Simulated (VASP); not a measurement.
A VASP 6.6.1 single-point calculation on LaP

INCAR

```
LCHARG = .FALSE.
GGA = PE
PREC = Accurate
ENCUT = 520
LASPH = .TRUE.
ISMEAR = -1
NBANDS = 15
ISIF = 2
SIGMA = 0.02
NSW = 0
EDIFF = 1E-7
IBRION = -1
LREAL = .FALSE.
LWAVE = .FALSE.
NELM = 120
```

KPOINTS

```
KPOINTS created by Atomic Simulation Environment
0
Gamma
10 10 10
0 0 0
```

POSCAR

```
La P
 1.0000000000000000
     0.0000000000000000    3.0374441023420737    3.0374441023420737
     3.0374441023420737    0.0000000000000000    3.0374441023420737
     3.0374441023420737    3.0374441023420737    0.0000000000000000
 La  P
   1   1
Cartesian
 -0.0000000000000000 -0.0000000000000000  0.0000000000000000
  3.0374441023420737  3.0374441023420737  3.0374441023420737
```

The recommended PBE PAW datasets give the neutral cell 16 valence electrons.

Command

```
mpirun -np 1 vasp_std
```

OSZICAR

```
N       E                     dE             d eps       ncg     rms          rms(c)
DAV:   1     0.126986148113E+03    0.12699E+03   -0.58026E+03  1434   0.136E+03
DAV:   2     0.735959438316E-03   -0.12699E+03   -0.11492E+03  1782   0.202E+02
DAV:   3    -0.131591460032E+02   -0.13160E+02   -0.12567E+02  2049   0.954E+01
DAV:   4    -0.137570784190E+02   -0.59793E+00   -0.59474E+00  2561   0.164E+01
DAV:   5    -0.137783163817E+02   -0.21238E-01   -0.21234E-01  1877   0.280E+00    0.412E+00
DAV:   6    -0.134335571921E+02    0.34476E+00   -0.14695E+00  2407   0.530E+00    0.284E+00
DAV:   7    -0.134384952252E+02   -0.49380E-02   -0.10286E-01  2275   0.208E+00    0.140E+00
DAV:   8    -0.134491276284E+02   -0.10632E-01   -0.33432E-02  2183   0.185E+00    0.272E-01
DAV:   9    -0.134493690947E+02   -0.24147E-03   -0.42082E-03  2618   0.783E-01    0.191E-01
DAV:  10    -0.134493713767E+02   -0.22820E-05   -0.22078E-04  2404   0.159E-01    0.569E-02
DAV:  11    -0.134493565991E+02    0.14778E-04   -0.21931E-04  2516   0.114E-01    0.241E-02
DAV:  12    -0.134493531651E+02    0.34340E-05   -0.15798E-05  2312   0.208E-02    0.620E-03
DAV:  13    -0.134493525508E+02    0.61438E-06   -0.28344E-06  2637   0.135E-02    0.180E-03
DAV:  14    -0.134493522256E+02    0.32519E-06   -0.10703E-07  1278   0.243E-03    0.702E-04
DAV:  15    -0.134493521150E+02    0.11055E-06   -0.37823E-08   880   0.187E-03    0.358E-04
DAV:  16    -0.134493521452E+02   -0.30235E-07   -0.11093E-08   901   0.193E-03
   1 F= -.13449352E+02 E0= -.13449282E+02  d E =-.140746E-03
```

From OUTCAR

```
k-points           NKPTS =     47   k-points in BZ     NKDIM =     47   number of bands    NBANDS=     15

   NELECT =      16.0000    total number of electrons

   dimension x,y,z NGX =    32 NGY =   32 NGZ =   32
   dimension x,y,z NGXF=    64 NGYF=   64 NGZF=   64

  energy-cutoff  :      520.00
  volume of cell :       56.05
      direct lattice vectors                 reciprocal lattice vectors
     0.000000000  3.037444102  3.037444102    -0.164612083  0.164612083  0.164612083
     3.037444102  0.000000000  3.037444102     0.164612083 -0.164612083  0.164612083
     3.037444102  3.037444102  0.000000000     0.164612083  0.164612083 -0.164612083

 k-points in reciprocal lattice and weights: KPOINTS created by Atomic Simulation Env
   0.00000000  0.00000000  0.00000000       0.001
   0.10000000  0.00000000  0.00000000       0.008
   0.20000000  0.00000000  0.00000000       0.008
   0.30000000  0.00000000  0.00000000       0.008
   0.40000000  0.00000000  0.00000000       0.008
   0.50000000  0.00000000  0.00000000       0.004
   0.10000000  0.10000000  0.00000000       0.006
   0.20000000  0.10000000  0.00000000       0.024
   ...

 E-fermi :   6.2734

 k-point     1 :       0.0000    0.0000    0.0000
  band No.  band energies     occupation
      1     -25.6161      2.00000
      2      -9.1377      2.00000
      3      -9.1377      2.00000
      4      -9.1377      2.00000
      5      -2.8690      2.00000
      6       6.3349      0.08851
      7       6.3349      0.08851
      8       6.3349      0.08851
      9       8.0439      0.00000
     10       8.0439      0.00000
     11       8.0439      0.00000
     12       8.8341      0.00000
     13       8.8582      0.00000
     14       8.8582      0.00000
     15       9.3566      0.00000

 k-point     2 :       0.1000    0.0000    0.0000
  band No.  band energies     occupation
      1     -25.6120      2.00000
      2      -9.2043      2.00000
      3      -9.1422      2.00000
      4      -9.1422      2.00000
      5      -2.7432      2.00000
      6       5.8805      2.00000
      7       6.0515      1.99997
      8       6.0515      1.99997
      9       8.0381      0.00000
     10       8.1753      0.00000
     11       8.1753      0.00000
     12       8.9679      0.00000
     13       9.0048      0.00000
     14       9.0048      0.00000
     15       9.3577      0.00000

 k-point     3 :       0.2000    0.0000    0.0000
  band No.  band energies     occupation
      1     -25.6014      2.00000
      2      -9.3702      2.00000
      3      -9.1541      2.00000
      4      -9.1541      2.00000
      5      -2.4118      2.00000
      6       4.9866      2.00000
      7       5.5169      2.00000
      8       5.5169      2.00000
      9       8.0829      0.00000
     10       8.4814      0.00000
     11       8.4814      0.00000
     12       9.1440      0.00000
     13       9.1440      0.00000
     14       9.1537      0.00000
     15       9.3608      0.00000

 ...

  Total       -0.3097986     -0.3097986     -0.3097986     -0.0000000      0.0000000     -0.0000000
  in kB       -8.8559502     -8.8559502     -8.8559502     -0.0000000      0.0000000     -0.0000000
  external PRESSURE =      -8.8559502 kB  Pullay stress =       0.0000000 kB

 POSITION                                       TOTAL-FORCE (eV/Angst)
 -----------------------------------------------------------------------------------
      0.00000      0.00000      0.00000        -0.000000     -0.000000      0.000000
      3.03744      3.03744      3.03744         0.000000      0.000000     -0.000000
 -----------------------------------------------------------------------------------
    total drift:                                0.000000     -0.000000     -0.000000

  FREE ENERGIE OF THE ION-ELECTRON SYSTEM (eV)
  ---------------------------------------------------
  free  energy   TOTEN  =       -13.4493521452 eV

  energy  without entropy=      -13.4492113992  energy(sigma->0) =      -13.44928177
```

It converged. Results: gap between bands v and c on the k mesh -0.12 eV (bands overlap: a metal); least direct gap on the k mesh 0.12 eV; pressure -0.9 GPa. Band v is the last that the valence electrons fill when counted band by band, and c is the next.

On sound settings PBE gives a gap of -0.12 eV on its mesh and a pressure of -0.9 GPa for the intended cell.

The run took about 33 s on one core of a shared host (Intel Xeon Platinum 8488C) and held 0.19 GiB at most.
